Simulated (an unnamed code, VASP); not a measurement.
# Cross-check of HfO2 between VASP and the unnamed code

Wanted: the spread between two codes on one cell, functional and k mesh. Of the first pair: The structure shown is the start of the unnamed-code relaxation below; VASP solves that cell, so the two are compared at the walk's first step.

Program: the unnamed code. Level of theory: plane waves, with VASP 6.6.1 beside it; PBE. Results are calculated unless marked as measured.

## Step 1: Set-up

The cell holds 30 atoms: 10 Hf and 20 O. Its edges and angles: a = 7.241 Å, b = 7.241 Å, c = 7.241 Å, α = 90.0°, β = 90.0°, γ = 90.0°.

## Step 2: unnamed code: relaxation, PBE

The unnamed code runs on its PAW soft_1 files.

The two programs are compared at the cell with which this relaxation starts, whose forces are those of its first step.

input.yaml reads:

```yaml
crystal:
  lattice:
    - [7.2408892623, 0.0, 0.0]
    - [0.0, 7.2408892623, 0.0]
    - [0.0, 0.0, 7.2408892623]
  atoms:
    - { symbol: Hf, position: [0.099539, 0.062038, 0.926129] }
    - { symbol: Hf, position: [0.870373, 0.487862, 0.031103] }
    - { symbol: Hf, position: [0.77752, 0.265898, 0.604282] }
    - { symbol: Hf, position: [0.141394, 0.647967, 0.652997] }
    - { symbol: Hf, position: [0.601386, 0.876199, 0.79071] }
    - { symbol: Hf, position: [0.616277, 0.63102, 0.414385] }
    - { symbol: Hf, position: [0.443983, 0.380636, 0.929884] }
    - { symbol: Hf, position: [0.257816, 0.302745, 0.395157] }
    - { symbol: Hf, position: [0.799705, 0.999009, 0.248363] }
    - { symbol: Hf, position: [0.2788, 0.751643, 0.165865] }
    - { symbol: O, position: [0.574916, 0.172035, 0.787423] }
    - { symbol: O, position: [0.435171, 0.712062, 0.619369] }
    - { symbol: O, position: [0.466402, 0.54024, 0.170702] }
    - { symbol: O, position: [0.82922, 0.938824, 0.953451] }
    - { symbol: O, position: [0.860557, 0.553089, 0.591327] }
    - { symbol: O, position: [0.238527, 0.264894, 0.093589] }
    - { symbol: O, position: [0.265955, 0.381256, 0.689202] }
    - { symbol: O, position: [0.113101, 0.927776, 0.679223] }
    - { symbol: O, position: [0.748758, 0.959235, 0.539261] }
    - { symbol: O, position: [0.085918, 0.954031, 0.197817] }
    - { symbol: O, position: [0.190967, 0.583862, 0.377721] }
    - { symbol: O, position: [0.82613, 0.679379, 0.233098] }
    - { symbol: O, position: [0.971133, 0.24341, 0.396539] }
    - { symbol: O, position: [0.125714, 0.614252, 0.948255] }
    - { symbol: O, position: [0.359051, 0.908551, 0.943659] }
    - { symbol: O, position: [0.711245, 0.261322, 0.135431] }
    - { symbol: O, position: [0.939654, 0.287794, 0.838727] }
    - { symbol: O, position: [0.515187, 0.880514, 0.282195] }
    - { symbol: O, position: [0.541716, 0.352573, 0.46548] }
    - { symbol: O, position: [0.643134, 0.587472, 0.879311] }
  symmetry: { detect: false }
kpoints:
  mp_grid: { grid: [2, 2, 2] }
scf:
  occupations: { method: fermi_dirac, width: 0.05 }
hamiltonian:
  xc: pbe
  pseudopotentials: { kind: paw, paw: { folder: soft_1 } }
output:
  forces: true
  stress: true
relax:
  f_tol: 0.04
  max_steps: 150
  escape_saddle: false
  cell: { stress_tol: 0.4, fix: [] }
```

On the command line:

```bash
dft run input.yaml --threads 4 --pin off --max-ram 16384MiB --backend cpu --events-out ev --progress --plain --runs-dir out
```

Numbers of over 12 decimals in the logs are rounded to 6 here.

What it wrote:

```text
Engine: dft, aarch64-unknown-linux-gnu
Pseudopotentials: kind: paw
Pseudopotential: Hf, paw, valence charge 26, recommended cutoff 420 eV (normal), soft_1/Hf.paw
Pseudopotential: O, paw, valence charge 6, recommended cutoff 420 eV (normal), soft_1/O.paw
Functional definition: PBE
  parameter kappa = 0.804
  parameter beta = 0.066725
  exchange = pbe_x(kappa = kappa, mu = beta*pi^2/3)
  correlation = pbe_c(beta = beta)
Crystal: 30 atoms, lattice volume = 379.643 Å³
Basis set: ecut = 420 eV, 7441 PW (Γ), exchange–correlation on 100×100×100 points (8 copies of the dense FFT grid, shifted against one another)
Bands: 228, of which v1, the nominal top of the filled ones, is band 190 counted from 1 (189 counted from 0)
Symmetry: 1 space group operations
k-points: 8
Non-local potential: Hf, projectors of the file, l = 0: 3, l = 1: 2, l = 2: 2, l = 3: 3
Non-local potential: O, projectors of the file, l = 0: 2, l = 1: 2, l = 2: 1
PAW form: soft (Blöchl's): semilocal exchange-correlation on the pseudo side does not see the compensation charge
PAW one-centre angular grid: Hf, 590 points (default); XC on 64 Gauss nodes
PAW one-centre angular grid: O, 110 points (default); XC on 64 Gauss nodes
Initial density: superposition of atomic densities (chi_scale 0.1, normalization cell, long waves kept (reshape's long-wave potential 0.06 eV rms))
Initial wavefunctions: pseudopotential atomic-orbital guess
Functional: x = pbe(κ = 0.804, μ = 0.219515), c = pbe(β = 0.066725)
SCF iter   1: F=—  HF=-168622.353363 eV  |F-HF|=—  |Δ(HF+E_count)|=         —  Δρ=8.82e-2  dr2=2.68e1  ethr=3.10e-3  ⟨swp⟩=5.2  Hψ=5502  notcnv=0  defer=97
preconditioner: auto → Resta (q_TF=auto, 2.729 Å⁻¹)  ε∞=4.8  [insulator: Δε(μ)=2.229 eV  Ē_g=18.519 eV  σ=0.050 eV  W_gap=1.00  n_scr=122 (ndim 8)  ℏωp=36.2 eV  f_vac=0.029  D(μ)=0.00/eV (n_scr^D=0)  ε∞_Penn≈4.8]
SCF iter   2: F=—  HF=-168616.617923 eV  |F-HF|=—  |Δ(HF+E_count)|=    5.74e0  Δρ=4.18e-2  dr2=6.59e0  ethr=3.10e-3  ⟨swp⟩=2.1  Hψ=3604  notcnv=0  defer=247
SCF iter   3: F=—  HF=-168615.008313 eV  |F-HF|=—  |Δ(HF+E_count)|=    1.61e0  Δρ=2.36e-2  dr2=2.05e0  ethr=1.73e-3  ⟨swp⟩=3.0  Hψ=2740  notcnv=0  defer=247
SCF iter   4: F=—  HF=-168614.661579 eV  |F-HF|=—  |Δ(HF+E_count)|=   3.47e-1  Δρ=7.40e-3  dr2=1.55e-1  ethr=5.40e-4  ⟨swp⟩=2.5  Hψ=3676  notcnv=0  defer=259
SCF iter   5: F=—  HF=-168614.762508 eV  |F-HF|=—  |Δ(HF+E_count)|=   1.01e-1  Δρ=6.63e-3  dr2=1.52e-1  ethr=4.07e-5  ⟨swp⟩=2.0  Hψ=3063  notcnv=0  defer=259
SCF iter   6: F=—  HF=-168614.735520 eV  |F-HF|=—  |Δ(HF+E_count)|=   2.70e-2  Δρ=1.31e-3  dr2=7.83e-3  ethr=4.01e-5  ⟨swp⟩=2.0  Hψ=2857  notcnv=0  defer=259
SCF iter   7: F=—  HF=-168614.739766 eV  |F-HF|=—  |Δ(HF+E_count)|=   4.25e-3  Δρ=6.16e-4  dr2=1.64e-3  ethr=2.06e-6  ⟨swp⟩=2.0  Hψ=3540  notcnv=0  defer=259
SCF iter   8: F=—  HF=-168614.740870 eV  |F-HF|=—  |Δ(HF+E_count)|=   1.10e-3  Δρ=3.35e-4  dr2=5.29e-4  ethr=4.31e-7  ⟨swp⟩=2.0  Hψ=3085  notcnv=0  defer=259
SCF iter   9: F=—  HF=-168614.740979 eV  |F-HF|=—  |Δ(HF+E_count)|=   1.10e-4  Δρ=1.18e-4  dr2=7.77e-5  ethr=1.39e-7  ⟨swp⟩=2.0  Hψ=3085  notcnv=0  defer=259
SCF iter  10: F=—  HF=-168614.739817 eV  |F-HF|=—  |Δ(HF+E_count)|=   1.16e-3  Δρ=1.13e-4  dr2=4.50e-5  ethr=2.04e-8  ⟨swp⟩=2.0  Hψ=3069  notcnv=0  defer=259
SCF iter  11: F=—  HF=-168614.739820 eV  |F-HF|=—  |Δ(HF+E_count)|=   3.37e-6  Δρ=2.54e-5  dr2=2.98e-6  ethr=1.18e-8  ⟨swp⟩=2.0  Hψ=3005  notcnv=0  defer=259
SCF iter  12: F=—  HF=-168614.739824 eV  |F-HF|=—  |Δ(HF+E_count)|=   3.89e-6  Δρ=1.52e-5  dr2=8.70e-7  ethr=7.85e-10  ⟨swp⟩=2.0  Hψ=3072  notcnv=0  defer=259
SCF iter  13: F=—  HF=-168614.739825 eV  |F-HF|=—  |Δ(HF+E_count)|=   2.23e-7  Δρ=9.40e-6  dr2=3.18e-7  ethr=2.29e-10  ⟨swp⟩=2.0  Hψ=3070  notcnv=0  defer=259
SCF iter  14: F=-168614.739825 eV  HF=-168614.739825 eV  |F-HF|=6.69e-9  |Δ(HF+E_count)|=   3.94e-8  Δρ=2.79e-6  dr2=3.00e-8  ethr=2.63e-11  ⟨swp⟩=5.0  Hψ=8820  notcnv=0
SCF 1 converged in 14 iterations: F = -168614.739825 eV  dr2 = 3.00e-8
  greatest PAW one-centre occupation: 0.999 electrons in one spin orbital (limit 2), on the Hf atom at site 9 (counted from 0), in its partial waves of l = 0
relax step   1: F+E_penalty+E_count = -168614.73982456 eV  Δ(F+E_penalty+E_count) = +0.000e0 eV  max|allowed force component| = 1.829e0 eV/Å  Δτ_max = 0.0000 Å  P = -4.424 GPa  Ω = 379.643 Å³  (14 SCF iters, dr2 threshold 1.00e-7 eV, accepted)
[...]
relax step  28: F+E_penalty+E_count = -168619.98865778 eV  Δ(F+E_penalty+E_count) = -6.061e-4 eV  max|allowed force component| = 1.227e-2 eV/Å  Δτ_max = 0.0236 Å  P = +0.032 GPa  Ω = 386.442 Å³  energy of the carried Pulay correction = -2.775e-3 eV  (7 SCF iters, dr2 threshold 5.79e-7 eV, accepted)
[...]
relax step  29: F+E_penalty+E_count = -168619.99187353 eV  Δ(F+E_penalty+E_count) = -3.216e-3 eV  max|allowed force component| = 1.245e-2 eV/Å  Δτ_max = 0.0000 Å  P = +0.037 GPa  Ω = 386.442 Å³  stress off target by 6.99e-2 GPa  SCF on the basis re-selected at this cell (its energy is not comparable with the rows above)  (5 SCF iters)
basis re-selected at this cell: Δ(F+E_penalty+E_count) = -3.216e-3 eV, ΔP = +0.005 GPa vs the last step (what re-selecting the basis moved, of the pressure what is left beyond the Pulay correction that the steps carried, after the strain that the cell walked since its last selection, with what the two solves' SCF thresholds leave and, on support functions, any second-order correction that the steps lacked; it is no m [...]
SCF converged after 5 iterations
Free energy (F): -168619.991874 eV
Harris-Foulkes:  -168619.991874 eV  (|F-HF|=2.79e-9)
Internal energy: -168619.991874 eV  (E = F + TS)
E sigma→0 (E₀):  -168619.991874 eV
Fermi energy:    13.028145 eV
--- Per-component energies (eV) ---
  E_band       = -1185.063781
  E_kinetic    = 7415.664665
  E_local      = -82990.562926  (includes V_loc(G=0)·N_el)
  E_nonlocal   = 1683.818489
  E_hartree    = 39284.118069
  E_xc         = -4092.398610
  E_vxc        = -4369.099689  (∫ρ·V_xc dr)
  E_paw        = -80250.218160  (= ΣΔE_a)
  E_vpaw       = -1493.147655  (= ΣTr[D̂ρ^β])
  E_aug_tail   = 0.016016  (compensation charges beyond the density's cutoff)
  E_ewald      = -49670.429418
  E_smearing   = -0.000000  (= −TS)
  E_closure    = 0.000000  (closes the sum)
  Σ components = -168619.991874   (vs F -168619.991874, Δ=0.00e0)
--- Forces (eV/Å), atoms counted from 1 ---
  atom   1  Hf    -0.00370200    -0.00383473     0.00237124
  atom   2  Hf    -0.00416190     0.00201967    -0.00427629
  atom   3  Hf     0.00036466    -0.00171505     0.00515961
  atom   4  Hf     0.00052191    -0.00121992    -0.00280824
  atom   5  Hf    -0.00191368     0.00881670    -0.00469157
  atom   6  Hf     0.00283540     0.00383282     0.01245521
  atom   7  Hf     0.00083244     0.00261400     0.00107210
  atom   8  Hf    -0.00641160    -0.00497029    -0.00233372
  atom   9  Hf     0.00878184     0.00218696     0.01134411
  atom  10  Hf     0.00037268     0.00141712    -0.00370877
  atom  11  O      0.00223289    -0.00264074    -0.00384292
  atom  12  O      0.00000380    -0.00024704    -0.00493462
  atom  13  O      0.00570986    -0.00506129    -0.00104232
  atom  14  O      0.00048854     0.00134853    -0.00149610
  atom  15  O     -0.00057699     0.00313207    -0.00080253
  atom  16  O     -0.00124045     0.00358256    -0.00191721
  atom  17  O     -0.00261001     0.00528512    -0.00803314
  atom  18  O      0.00238657    -0.00372176     0.00362860
  atom  19  O     -0.00032956    -0.00601866    -0.00661304
  atom  20  O      0.00279106    -0.00454490    -0.00154128
  atom  21  O      0.00905684    -0.00815888     0.00306178
  atom  22  O     -0.00058120     0.00045247    -0.00220864
  atom  23  O      0.00322373     0.00207747    -0.00297126
  atom  24  O      0.00595427    -0.00331258     0.00103594
  atom  25  O     -0.00692554    -0.00209989     0.01119697
  atom  26  O     -0.00698434     0.00310307     0.00282447
  atom  27  O      0.00046452     0.00843448     0.00410690
  atom  28  O     -0.00570861    -0.00410831     0.00056628
  atom  29  O     -0.00697597     0.00282067    -0.00310383
  atom  30  O      0.00210137     0.00050758    -0.00246586
  max |Σ_I F_I| component: 3.19e-5 eV/Å
--- Stress (GPa, compression-positive) ---
        0.012470      -0.010068       0.013194
       -0.010068       0.061467      -0.011850
        0.013194      -0.011849       0.037040
  P = ⅓ Tr σ = 0.0370 GPa (0.370 kbar)
--- Relaxed structure (26 steps of the walk, 26 accepted, 3 SCFs on fresh bases) ---
  F+E_penalty+E_count = -168619.99187353 eV   max|allowed force component| = 1.245e-2 eV/Å   (the final SCF, on the basis selected at the relaxed cell)
  cell:  # Å, volume = 386.4424 Å³
    - [5.795376, -0.283285, 0.076753]
    - [-0.283285, 8.255463, -0.429628]
    - [0.076753, -0.429628, 8.113810]
  atoms:
    - { symbol: Hf, position: [0.125935, 0.020688, 0.964748] }
    - { symbol: Hf, position: [0.809494, 0.408044, 0.040658] }
    - { symbol: Hf, position: [0.871815, 0.346128, 0.604980] }
    - { symbol: Hf, position: [0.194215, 0.692614, 0.721474] }
    - { symbol: Hf, position: [0.678007, 0.992811, 0.759989] }
    - { symbol: Hf, position: [0.666489, 0.653584, 0.425578] }
    - { symbol: Hf, position: [0.315789, 0.364225, 0.872546] }
    - { symbol: Hf, position: [0.332655, 0.353568, 0.302568] }
    - { symbol: Hf, position: [0.782826, 1.049708, 0.275513] }
    - { symbol: Hf, position: [0.241654, 0.714451, 0.165225] }
    - { symbol: O, position: [0.405863, 0.130537, 0.836041] }
    - { symbol: O, position: [0.516354, 0.784310, 0.637861] }
    - { symbol: O, position: [0.467281, 0.495254, 0.097904] }
    - { symbol: O, position: [0.779494, 0.993607, 1.006813] }
    - { symbol: O, position: [0.911083, 0.610666, 0.585106] }
    - { symbol: O, position: [0.125205, 0.269707, 0.087337] }
    - { symbol: O, position: [0.222538, 0.439662, 0.658857] }
    - { symbol: O, position: [0.00952346, 0.896621, 0.742063] }
    - { symbol: O, position: [0.707051, 1.097121, 0.539248] }
    - { symbol: O, position: [0.090666, 0.934240, 0.210160] }
    - { symbol: O, position: [0.308777, 0.597737, 0.375761] }
    - { symbol: O, position: [0.906429, 0.593742, 0.225996] }
    - { symbol: O, position: [1.041821, 0.243201, 0.395277] }
    - { symbol: O, position: [0.093661, 0.563088, 0.942939] }
    - { symbol: O, position: [0.332684, 0.827262, 0.945323] }
    - { symbol: O, position: [0.612754, 0.230368, 0.184944] }
    - { symbol: O, position: [0.946668, 0.224235, 0.815811] }
    - { symbol: O, position: [0.574391, 0.840457, 0.282513] }
    - { symbol: O, position: [0.605352, 0.409790, 0.459097] }
    - { symbol: O, position: [0.652776, 0.430164, 0.818326] }
```

Wall time 7 min (4 threads of Arm Neoverse V2, shared host); peak memory 2 GiB.

Reading the cycles: dr2 is the Hartree energy of the density residual (eV), the measure of convergence; HF is the Harris–Foulkes estimate of the energy, which meets the free energy F at convergence.

[end of part 1 of 3]

[Lines on the potential files, build, host, timing and source positions are cut from VASP's logs without a mark.]

[Logs are printed without paths, hosts, clocks, repeated set-up lines and the standing remarks that a program may print on its own settings, such as how far it seeks lower states.]

[Hosts, paths, dates, database ids (printed as entryN), source tags and the programs' standing remarks are cut or masked in the printed files.]

[VASP runs that did not converge can be left out without a line of their own.]
